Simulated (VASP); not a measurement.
# SnPt3 (Pm-3m) in VASP: further runs

Runs on SnPt3. Level: PBEsol. Tasks: electric field gradients.

All numbers are computed with VASP 6.6.1; they aren't measurements. Logs are shortened: lines on timing, memory, paths and dates and some standing lists are left out, and cuts for length are marked.

**1. The cell of the first run**

The structure is cubic, space group Pm-3m (No. 221). Conventional cell: a = 4.007 Å, b = 4.007 Å, c = 4.007 Å, α = 90.00°, β = 90.00°, γ = 90.00°. Sn (site symmetry m-3m) has 12 Pt at 2.83 Å within 3.7 Å. Within 3.7 Å of Pt (site symmetry 4/mmm) lie 4 Sn at 2.83 Å and 8 Pt at 2.83 Å.

**2. Electric field gradients, PBEsol**

Input file INCAR:

```
  PREC = Accurate
  ENCUT = 520
  EDIFF = 1E-8
  ISMEAR = -1
  SIGMA = 0.05
  LREAL = False
  LASPH = True
  NELM = 60
  ALGO = Normal
  ISIF = 2
  LWAVE = False
  LCHARG = False
  GGA = PS
  LEFG = True
  NBANDS = 30
```

Input file KPOINTS:

```
Automatic mesh
0
Gamma
  9 9 9
```

Input file POSCAR:

```
SnPt3
1.0
    4.0066311526      0.0000000000      0.0000000000
    0.0000000000      4.0066311526      0.0000000000
    0.0000000000      0.0000000000      4.0066311526
Sn Pt
1 3
Direct
    0.0000000000      0.0000000000      0.0000000000
    0.0000000000      0.5000000000      0.5000000000
    0.5000000000      0.0000000000      0.5000000000
    0.5000000000      0.5000000000      0.0000000000
```

Potentials or basis: VASP PAW PBE potentials, release 64 (Sn_d, Pt).

The run is started by

```sh
$ cat potpaw_PBE.64/Sn_d/POTCAR potpaw_PBE.64/Pt/POTCAR > POTCAR
$ mpirun -np 1 vasp_std > vasp.out
```

OUTCAR:

```text
PREC = Accurate
   ENCUT = 520
   EDIFF = 1E-8
   ISMEAR = -1
   LREAL = False
   LASPH = True
   NELM = 60
   ISIF = 2
   GGA = PS

 ion  position               nearest neighbor table
   1  0.000  0.000  0.000-   2 2.83   3 2.83   4 2.83   2 2.83   3 2.83   2 2.83   4 2.83   2 2.83
                             3 2.83   4 2.83   3 2.83   4 2.83
   2  0.000  0.500  0.500-   1 2.83   3 2.83   4 2.83   1 2.83   4 2.83   1 2.83   3 2.83   1 2.83
                             3 2.83   4 2.83   4 2.83   3 2.83
   3  0.500  0.000  0.500-   1 2.83   2 2.83   4 2.83   1 2.83   4 2.83   2 2.83   4 2.83   4 2.83
                             1 2.83   2 2.83   1 2.83   2 2.83
   4  0.500  0.500  0.000-   1 2.83   2 2.83   3 2.83   2 2.83   3 2.83   1 2.83   3 2.83   3 2.83
                             1 2.83   2 2.83   2 2.83   1 2.83

  LATTYP: Found a simple cubic cell.
 ALAT       =     4.0066311526

  Lattice vectors:

 A1 = (   4.0066311526,   0.0000000000,   0.0000000000)
 A2 = (   0.0000000000,   4.0066311526,   0.0000000000)
 A3 = (   0.0000000000,   0.0000000000,   4.0066311526)

Analysis of symmetry for initial positions (statically):
=====================================================================
 Subroutine PRICEL returns:
 Original cell was already a primitive cell.

 Routine SETGRP: Setting up the symmetry group for a
 simple cubic supercell.

 Subroutine GETGRP returns: Found 48 space group operations
 (whereof 48 operations were pure point group operations)
 out of a pool of 48 trial point group operations.

The static configuration has the point symmetry O_h .

Analysis of symmetry for dynamics (positions and initial velocities):
=====================================================================
 Subroutine PRICEL returns:
 Original cell was already a primitive cell.

 Routine SETGRP: Setting up the symmetry group for a
 simple cubic supercell.

 Subroutine GETGRP returns: Found 48 space group operations
 (whereof 48 operations were pure point group operations)
 out of a pool of 48 trial point group operations.

The dynamic configuration has the point symmetry O_h .

 Subroutine INISYM returns: Found 48 space group operations
 (whereof 48 operations are pure point group operations),
[... 144 lines left out ...]
  free energy    TOTEN  =       -26.73386690 eV

  energy without entropy =      -26.72418582  energy(sigma->0) =      -26.72902636

 E-fermi :  11.7389     XC(G=0): -13.2227

 val. band max:       11.7365652128   @ k =   0.4444   0.4444   0.3333
 cond. band min:      11.8046246015   @ k =   0.4444   0.4444   0.3333
 fundamental gap:      0.0680593886
 Fermi energy:        11.7388575167

 k-point     1 :       0.0000    0.0000    0.0000
  band No.  band energies     occupation
      1     -10.1560      2.00000
      2     -10.1560      2.00000
      3     -10.1401      2.00000
      4     -10.1401      2.00000
      5     -10.1401      2.00000
      6      -0.3072      2.00000
[... 781 lines left out ...]
     29      20.9768      0.00000
     30      21.3308      0.00000

 [... further k-points ...]

------------------------ aborting loop because EDIFF is reached ----------------------------------------

  FORCE on cell =-STRESS in cart. coord.  units (eV):
  Direction    XX          YY          ZZ          XY          YZ          ZX
  --------------------------------------------------------------------------------------
  -------------------------------------------------------------------------------------
  Total       -0.0507001     -0.0507001     -0.0507001     -0.0000000     -0.0000000      0.0000000
  in kB       -1.2629357     -1.2629357     -1.2629357     -0.0000000     -0.0000000      0.0000000
  external PRESSURE =      -1.2629357 kB  Pullay stress =       0.0000000 kB

 VOLUME and BASIS-vectors are now :
 -----------------------------------------------------------------------------
  energy-cutoff  :      520.00
  volume of cell :       64.32
      direct lattice vectors                 reciprocal lattice vectors
     4.006631153  0.000000000  0.000000000     0.249586239  0.000000000  0.000000000
     0.000000000  4.006631153  0.000000000     0.000000000  0.249586239  0.000000000
     0.000000000  0.000000000  4.006631153     0.000000000  0.000000000  0.249586239

 POSITION                                       TOTAL-FORCE (eV/Angst)
 -----------------------------------------------------------------------------------
      0.00000      0.00000      0.00000         0.000000      0.000000      0.000000
      0.00000      2.00332      2.00332         0.000000      0.000000      0.000000
      2.00332      0.00000      2.00332         0.000000      0.000000      0.000000
      2.00332      2.00332      0.00000         0.000000      0.000000      0.000000
 -----------------------------------------------------------------------------------
    total drift:                                0.000000      0.000000     -0.000000

  FREE ENERGIE OF THE ION-ELECTRON SYSTEM (eV)
  ---------------------------------------------------
  free  energy   TOTEN  =       -26.7338668980 eV

  energy  without entropy=      -26.7241858246  energy(sigma->0) =      -26.72902636

 Electric field gradients (V/A^2)
---------------------------------------------------------------------
 ion       V_xx      V_yy      V_zz      V_xy      V_xz      V_yz
---------------------------------------------------------------------
   1       0.000     0.000    -0.000    -0.000    -0.000     0.000
   2    -141.785    70.892    70.892     0.000    -0.000     0.000
   3      70.892  -141.785    70.892     0.000     0.000    -0.000
   4      70.892    70.892  -141.785     0.000     0.000    -0.000
---------------------------------------------------------------------

 Electric field gradients after diagonalization (V/A^2)
 (convention: |V_zz| > |V_xx| > |V_yy|)
----------------------------------------------------------------------
 ion       V_xx      V_yy      V_zz     asymmetry (V_yy - V_xx)/ V_zz
----------------------------------------------------------------------
   1      -0.000     0.000     0.000       0.274
   2      70.892    70.892  -141.785       0.000
   3      70.892    70.892  -141.785       0.000
   4      70.892    70.892  -141.785       0.000
----------------------------------------------------------------------

           NMR quadrupolar parameters

 Cq : quadrupolar parameter    Cq=e*Q*V_zz/h
 eta: asymmetry parameters     (V_yy - V_xx)/ V_zz
 Q  : nuclear electric quadrupole moment in mb (millibarn)
----------------------------------------------------------------------
 ion       Cq(MHz)       eta       Q (mb)
----------------------------------------------------------------------
   1       0.000       0.274       1.000
   2      -0.343       0.000       1.000
   3      -0.343       0.000       1.000
   4      -0.343       0.000       1.000
----------------------------------------------------------------------
```

Wall time 64 s (1 thread of Intel Xeon Platinum 8488C (Sapphire Rapids), shared host); peak memory 0.21 GiB.

Results:

```
Free energy            : -26.7339 eV
Pressure               : -0.1 GPa
Band gap on the k mesh : zero (band 22 reaches 11.86 eV, above the bottom of band 23 at 11.45 eV)
```

Levels at points of the mesh, in eV from the Fermi level:
```csv
k point,band 18,band 19,band 20,band 21,band 22,band 23,band 24,band 25,band 26,band 27
"(0.00, 0.00, 0.00)",-1.31,-1.25,-1.25,-0.42,0.12,0.12,0.12,2.89,6.19,6.19
```

Electric field gradients, principal values (V/Å²):
| atom | least | middle | greatest (by size) |
| --- | --- | --- | --- |
| 1 Sn | 0.000 | 0.000 | 0.000 |
| 2 Pt | 70.892 | 70.892 | -141.785 |
| 3 Pt | 70.892 | 70.892 | -141.785 |
| 4 Pt | 70.892 | 70.892 | -141.785 |

Caveat: without QUAD_EFG the Cq values of the log hold for a quadrupole moment of 1 mb, not for the nuclei; the PAW data sets were made with another functional, which shifts forces and pressure a little; spin-orbit coupling is left out, which moves the levels of the heavy elements.

**3. Electric field gradients, PBEsol**

INCAR: that of step 2 with these lines changed.

```diff
@@ -3,3 +3,3 @@
   EDIFF = 1E-8
-  ISMEAR = -1
+  ISMEAR = 0
   SIGMA = 0.05
```

Input file KPOINTS:

```
regular mesh
0
Gamma
  9 9 9
```

POSCAR is that of step 2.

Potentials or basis: VASP PAW PBE potentials, release 64 (Sn_d, Pt).

The run is started by

```sh
$ cat potpaw_PBE.64/Sn_d/POTCAR potpaw_PBE.64/Pt/POTCAR > POTCAR
$ mpirun -np 1 vasp_std > vasp.out
```

OUTCAR:

```text
PREC = Accurate
   ENCUT = 520
   EDIFF = 1E-8
   ISMEAR = 0
   LREAL = False
   LASPH = True
   NELM = 60
   ISIF = 2
   GGA = PS

 ion  position               nearest neighbor table
   1  0.000  0.000  0.000-   2 2.83   3 2.83   4 2.83   2 2.83   3 2.83   2 2.83   4 2.83   2 2.83
                             3 2.83   4 2.83   3 2.83   4 2.83
   2  0.000  0.500  0.500-   1 2.83   3 2.83   4 2.83   1 2.83   4 2.83   1 2.83   3 2.83   1 2.83
                             3 2.83   4 2.83   4 2.83   3 2.83
   3  0.500  0.000  0.500-   1 2.83   2 2.83   4 2.83   1 2.83   4 2.83   2 2.83   4 2.83   4 2.83
                             1 2.83   2 2.83   1 2.83   2 2.83
   4  0.500  0.500  0.000-   1 2.83   2 2.83   3 2.83   2 2.83   3 2.83   1 2.83   3 2.83   3 2.83
                             1 2.83   2 2.83   2 2.83   1 2.83

  LATTYP: Found a simple cubic cell.
 ALAT       =     4.0066311526

  Lattice vectors:

 A1 = (   4.0066311526,   0.0000000000,   0.0000000000)
 A2 = (   0.0000000000,   4.0066311526,   0.0000000000)
 A3 = (   0.0000000000,   0.0000000000,   4.0066311526)

Analysis of symmetry for initial positions (statically):
=====================================================================
 Subroutine PRICEL returns:
 Original cell was already a primitive cell.

 Routine SETGRP: Setting up the symmetry group for a
 simple cubic supercell.

 Subroutine GETGRP returns: Found 48 space group operations
 (whereof 48 operations were pure point group operations)
 out of a pool of 48 trial point group operations.

The static configuration has the point symmetry O_h .

Analysis of symmetry for dynamics (positions and initial velocities):
=====================================================================
 Subroutine PRICEL returns:
 Original cell was already a primitive cell.

 Routine SETGRP: Setting up the symmetry group for a
 simple cubic supercell.

 Subroutine GETGRP returns: Found 48 space group operations
 (whereof 48 operations were pure point group operations)
 out of a pool of 48 trial point group operations.

The dynamic configuration has the point symmetry O_h .

 Subroutine INISYM returns: Found 48 space group operations
 (whereof 48 operations are pure point group operations),
 and found     1 'primitive' translations

----------------------------------------------------------------------------------------

                                     Primitive cell

  volume of cell :      64.3188

  direct lattice vectors                    reciprocal lattice vectors
     4.006631153  0.000000000  0.000000000     0.249586239  0.000000000  0.000000000
     0.000000000  4.006631153  0.000000000     0.000000000  0.249586239  0.000000000
     0.000000000  0.000000000  4.006631153     0.000000000  0.000000000  0.249586239

  length of vectors
     4.006631153  4.006631153  4.006631153     0.249586239  0.249586239  0.249586239

  position of ions in fractional coordinates (direct lattice)
     0.000000000  0.000000000  0.000000000
     0.000000000  0.500000000  0.500000000
[... 97 lines left out ...]
   EFERMI_NEDOS =   21; number of points for ismear=-14 and -15
   IALGO  =     38    algorithm
   IMIX   =      4    mixing-type and parameters
     AMIX     =   0.40;   BMIX     =  1.00
     AMIX_MAG =   1.60;   BMIX_MAG =  1.00
  volume/ion in A,a.u.               =      16.08       108.51
  Fermi-wavevector in a.u.,A,eV,Ry     =   1.442491  2.725912 28.310723  2.080779
  Thomas-Fermi vector in A             =   2.561005
   LORBIT       =      0    0 simple, 1 ext, 2 COOP (PROOUT), +10 PAW based schemes
   GGA     = PS    functional components
   LHFCALC =     F    Hartree Fock is set to
   AEXX    =    0.0000 exact exchange contribution
   IVDW    =     0    specifies the selected vdW correction
   LEPSILON=     F    determine dielectric tensor
   LRPA    =     F    only Hartree local field effects (RPA)
 non-spin polarized calculation
 Gauss-broadening in eV      SIGMA  =   0.05
  energy-cutoff  :      520.00
  volume of cell :       64.32
 maximum number of plane-waves:      1755
 NGX is ok and might be reduce to    30
   NGX = 15   NGY = 15   NGZ = 15

 number of electron      44.0000025 magnetization

 Free energy of the ion-electron system (eV)
  ---------------------------------------------------
  ext. energy  EPLUGINS =         0.00000000
  ---------------------------------------------------
  free energy    TOTEN  =       -26.72988640 eV

  energy without entropy =      -26.72846499  energy(sigma->0) =      -26.72917570

 E-fermi :  11.7337     XC(G=0): -13.2225

 val. band max:       11.6954531959   @ k =   0.1111   0.1111   0.0000
 cond. band min:      11.7378646560   @ k =   0.4444   0.4444   0.3333
 fundamental gap:      0.0424114601
 Fermi energy:        11.7336600981

 k-point     1 :       0.0000    0.0000    0.0000
  band No.  band energies     occupation
      1     -10.1588      2.00000
      2     -10.1588      2.00000
      3     -10.1429      2.00000
      4     -10.1429      2.00000
      5     -10.1429      2.00000
      6      -0.3081      2.00000
[... 781 lines left out ...]
     29      20.9784      0.00000
     30      21.3308      0.00000

 [... further k-points ...]

------------------------ aborting loop because EDIFF is reached ----------------------------------------

  FORCE on cell =-STRESS in cart. coord.  units (eV):
  Direction    XX          YY          ZZ          XY          YZ          ZX
  --------------------------------------------------------------------------------------
  -------------------------------------------------------------------------------------
  Total       -0.0488096     -0.0488096     -0.0488096      0.0000000      0.0000000     -0.0000000
  in kB       -1.2158428     -1.2158428     -1.2158428      0.0000000      0.0000000     -0.0000000
  external PRESSURE =      -1.2158428 kB  Pullay stress =       0.0000000 kB

 VOLUME and BASIS-vectors are now :
 -----------------------------------------------------------------------------
  energy-cutoff  :      520.00
  volume of cell :       64.32
      direct lattice vectors                 reciprocal lattice vectors
     4.006631153  0.000000000  0.000000000     0.249586239  0.000000000  0.000000000
     0.000000000  4.006631153  0.000000000     0.000000000  0.249586239  0.000000000
     0.000000000  0.000000000  4.006631153     0.000000000  0.000000000  0.249586239

 POSITION                                       TOTAL-FORCE (eV/Angst)
 -----------------------------------------------------------------------------------
      0.00000      0.00000      0.00000         0.000000      0.000000      0.000000
      0.00000      2.00332      2.00332         0.000000      0.000000      0.000000
      2.00332      0.00000      2.00332         0.000000      0.000000      0.000000
      2.00332      2.00332      0.00000         0.000000      0.000000      0.000000
 -----------------------------------------------------------------------------------
    total drift:                                0.000000      0.000000     -0.000000

  FREE ENERGIE OF THE ION-ELECTRON SYSTEM (eV)
  ---------------------------------------------------
  free  energy   TOTEN  =       -26.7298863996 eV

  energy  without entropy=      -26.7284649944  energy(sigma->0) =      -26.72917570

 Electric field gradients (V/A^2)
---------------------------------------------------------------------
 ion       V_xx      V_yy      V_zz      V_xy      V_xz      V_yz
---------------------------------------------------------------------
   1      -0.000    -0.000     0.000     0.000     0.000    -0.000
   2    -143.721    71.861    71.861     0.000    -0.000    -0.000
   3      71.861  -143.721    71.861     0.000    -0.000     0.000
   4      71.861    71.861  -143.721     0.000     0.000     0.000
---------------------------------------------------------------------

 Electric field gradients after diagonalization (V/A^2)
 (convention: |V_zz| > |V_xx| > |V_yy|)
----------------------------------------------------------------------
 ion       V_xx      V_yy      V_zz     asymmetry (V_yy - V_xx)/ V_zz
----------------------------------------------------------------------
   1      -0.000    -0.000     0.000       0.188
   2      71.861    71.861  -143.721       0.000
   3      71.861    71.861  -143.721       0.000
   4      71.861    71.861  -143.721       0.000
----------------------------------------------------------------------

           NMR quadrupolar parameters

 Cq : quadrupolar parameter    Cq=e*Q*V_zz/h
 eta: asymmetry parameters     (V_yy - V_xx)/ V_zz
 Q  : nuclear electric quadrupole moment in mb (millibarn)
----------------------------------------------------------------------
 ion       Cq(MHz)       eta       Q (mb)
----------------------------------------------------------------------
   1       0.000       0.188       1.000
   2      -0.348       0.000       1.000
   3      -0.348       0.000       1.000
   4      -0.348       0.000       1.000
----------------------------------------------------------------------
```

Wall time 74 s (1 thread of Intel Xeon Platinum 8488C (Sapphire Rapids), shared host); peak memory 0.2 GiB.

What came out:

```yaml
Free_energy: -26.7299 eV
Pressure: -0.1 GPa
Band_gap_on_the_k_mesh: zero (band 22 reaches 11.87 eV, above the bottom of band 23 at 11.45 eV)
```

Electric field gradients, principal values (V/Å²):
```
atom   least  middle  greatest (by size)
1 Sn   0.000   0.000               0.000
2 Pt  71.861  71.861            -143.721
3 Pt  71.861  71.861            -143.721
4 Pt  71.861  71.861            -143.721
```

Caveat: without QUAD_EFG the Cq values of the log hold for a quadrupole moment of 1 mb, not for the nuclei; the PAW data sets were made with another functional, which shifts forces and pressure a little; spin-orbit coupling is left out, which moves the levels of the heavy elements.
